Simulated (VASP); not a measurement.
OSZICAR of a VASP run on SrTe (rock salt):

### OSZICAR
```
       N       E                     dE             d eps       ncg     rms          rms(c)
DAV:   1     0.775166083861E+02    0.77517E+02   -0.69033E+03   480   0.114E+03
DAV:   2     0.454041818415E+00   -0.77063E+02   -0.72479E+02   572   0.208E+02
DAV:   3    -0.412551932885E+01   -0.45796E+01   -0.45551E+01   688   0.453E+01
DAV:   4    -0.435474787705E+01   -0.22923E+00   -0.22902E+00   728   0.967E+00
DAV:   5    -0.435819826417E+01   -0.34504E-02   -0.34500E-02   644   0.122E+00    0.139E+01
DAV:   6    -0.419283361004E+01    0.16536E+00   -0.33696E-01   580   0.288E+00    0.845E+00
DAV:   7    -0.419361370460E+01   -0.78009E-03   -0.32527E-01   692   0.319E+00    0.122E+00
DAV:   8    -0.419144024817E+01    0.21735E-02   -0.41008E-02   592   0.977E-01    0.278E-01
DAV:   9    -0.419171293814E+01   -0.27269E-03   -0.13136E-03   616   0.267E-01    0.963E-02
DAV:  10    -0.419193195506E+01   -0.21902E-03   -0.20374E-04   592   0.112E-01    0.215E-02
DAV:  11    -0.419195669646E+01   -0.24741E-04   -0.28034E-05   632   0.400E-02    0.261E-02
DAV:  12    -0.419195753570E+01   -0.83925E-06   -0.18587E-06   652   0.775E-03    0.687E-03
DAV:  13    -0.419195779689E+01   -0.26119E-06   -0.93796E-07   600   0.575E-03    0.201E-03
DAV:  14    -0.419195776274E+01    0.34149E-07   -0.73737E-08   436   0.190E-03
   1 F= -.41919578E+01 E0= -.41919578E+01  d E =-.138442E-10
```

Which electronic solver shows in the log?

It is blocked Davidson (ALGO = Normal, or the opening steps of other solvers). The INCAR had ALGO = Normal.

Can the final energy be trusted as converged?

The run converged. It stopped with EDIFF = 1E-7, NELM = 100 (optB88-vdW, plane waves, VASP's PBE PAW potentials (set 64)).

The compound is SrTe in the rock salt structure. This cell is one point of a volume scan, at 1.06 of the reference volume.
